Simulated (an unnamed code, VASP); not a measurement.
Mg3MoS2 (an interface model): VASP beside the unnamed code

The input INCAR:

```
PREC     = Accurate       # precision mode
ENCUT    = 520            # plane-wave cutoff, eV
EDIFF    = 1E-7           # SCF threshold, eV
ISMEAR   = 1              # smearing method
SIGMA    = 0.1            # smearing width, eV
LREAL    = F              # projectors in reciprocal space
LASPH    = T              # aspherical terms in the spheres
NELM     = 100            # most SCF steps
ALGO     = Normal         # electronic algorithm
ISIF     = 2              # what is computed and relaxed
LWAVE    = F              # write WAVECAR
LCHARG   = F              # write CHGCAR
LDIPOL   = T            
IDIPOL   = 3            
DIPOL    = 0.5 0.5 0.520
GGA      = CA             # functional
IBRION   = 2              # ionic algorithm
NSW      = 80             # ionic steps
EDIFFG   = -0.08          # ionic threshold
```

The input KPOINTS:

```
Automatic mesh
0
Gamma
  8 8 1
```

The input POSCAR:

```
Mg3MoS2
1.0
    3.1199601891      0.0000000000      0.0000000000
   -1.5599800945      2.7019647530      0.0000000000
    0.0000000000      0.0000000000     24.9032811654
Mg S Mo
3 2 1
Selective dynamics
Direct
    0.6666670000      0.3333330000      0.2810874581  F F F
    0.3333330000      0.6666670000      0.3831479282  T T T
    0.6666670000      0.3333330000      0.4852083982  T T T
    0.6666670000      0.3333330000      0.5936278464  T T T
    0.6666670000      0.3333330000      0.7189125419  T T T
    0.0000000000      1.0000000000      0.6562701942  T T T
```

Input for the unnamed code:

```yaml
crystal:
  lattice:
    - [3.1199601891, 0.0, 0.0]
    - [-1.5599800945, 2.701964753, 0.0]
    - [0.0, 0.0, 24.9032811654]
  atoms:
    - { symbol: Mg, position: [0.666667, 0.333333, 0.2810874581] }
    - { symbol: Mg, position: [0.333333, 0.666667, 0.3831479282] }
    - { symbol: Mg, position: [0.666667, 0.333333, 0.4852083982] }
    - { symbol: S, position: [0.666667, 0.333333, 0.5936278464] }
    - { symbol: Mo, position: [0.0, 1.0, 0.6562701942] }
    - { symbol: S, position: [0.666667, 0.333333, 0.7189125419] }
basis:
  ecutwfc: 420
kpoints:
  mp_grid: { grid: [8, 8, 1] }
hamiltonian:
  xc: lda
scf:
  occupations: { method: methfessel_paxton, width: 0.1 }
  n_extra_bands: 8
  max_iter: 160
output:
  forces: true
  eigenvalues: true
relax:
  adjacent_minimum: "off"
  f_tol: 0.08
  max_steps: 60
  constraints: [{ sites: [0] }]
efield:
  axis: 3
  dipole_correction: true
```

The cell was built by a generator and needn't be a form met in nature.

Alike in both runs: task relaxation of the atoms; functional LDA; k mesh 8 × 8 × 1; occupations methfessel-paxton of order 1, width 0.1 eV; no spin polarisation.

|  | VASP | unnamed code |
| --- | --- | --- |
| version | VASP 6.6.1 | unnamed code |
| potentials or method | VASP PAW LDA potentials, release 64 (Mg, S, Mo_sv) | scalar-relativistic, plane waves, PAW |
| plane-wave cutoff (eV) | 520 | 420 |
| valence electrons in the cell | 32 | 56 |

```csv
,VASP,unnamed code,unnamed code less VASP
"gap on the k mesh at the Fermi level, each at its own relaxed structure (eV)",none,none,-
energy change over the relaxation (meV/atom),-2,-4,-1.3
```

A gap of «none» marks a metal or a gap that the smearing closes. The two sets of potentials don't hold the same shells in valence. The unnamed code warned: «structure_snapped_to_symmetry».

How long it took:

|  | VASP | unnamed code |
| --- | --- | --- |
| wall time | not given | 19 s |
| run on | 1 core | 2 threads |
| processor | Intel Xeon 6975P-C (Granite Rapids) | Arm Neoverse V2 |
| launch command | `mpirun -np 1 vasp_std > vasp.out` | `dft run input.yaml --threads 2 --pin off --max-ram 5120MiB --backend cpu --events-out ev --progress --plain --runs-dir out` |

Each time is that of a single run on a shared host, so it is rough. The unnamed code's time covers its whole relaxation, of 5 steps. The unnamed code was a development build. These times show the scale of the cost.
